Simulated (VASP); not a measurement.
Here is the system:

```xyz
2
Lattice="0.0000 3.0024 3.0024 3.0024 0.0000 3.0024 3.0024 3.0024 0.0000" Properties=species:S:1:pos:R:3 pbc="T T T"
Mn     0.0000     0.0000     0.0000
Sb     3.0024     3.0024     3.0024
```
Starting moments (μB, in the order of the record's atoms Mn Sb): 4.0 0.0.

Level of theory: r2SCAN meta-GGA, VASP's PBE PAW potentials (set 64) (plane waves; VASP 6.6.1). Numerical set-up: 400 eV cut-off, 10×10×10 Γ-centred mesh, first-order Methfessel-Paxton smearing of 0.10 eV, potentials Mn_pv Sb.

Energy and stress use the plane-wave basis of the starting cell. The moments were started parallel, and other spin orders were not tried in this run.

Task: The ions, cell shape and volume are relaxed. What does this cell relax into?

Result: 
```xyz
2
Lattice="0.0000 2.8190 2.8190 2.8190 0.0000 2.8190 2.8190 2.8190 0.0000" Properties=species:S:1:pos:R:3 pbc="T T T"
Mn     0.0000     0.0000     0.0000
Sb     2.8190     2.8190     2.8190
```
Space group Fm-3m (225), at a tolerance of 0.03 Å. The cell ends with 4.05 μB, on the sites 4.10 -0.19 μB.

Task: How do energy and volume change from the first to the last step?

Result: The energy (σ→0) changes by -146.3 meV/atom and the volume by -17.2 %, in 16 ionic steps.

The structure was generated: MnSb was put into the rock salt type (Fm-3m), which need not be its known phase. This run relaxes it. Symmetry was kept, so distortions that lower it aren't found.
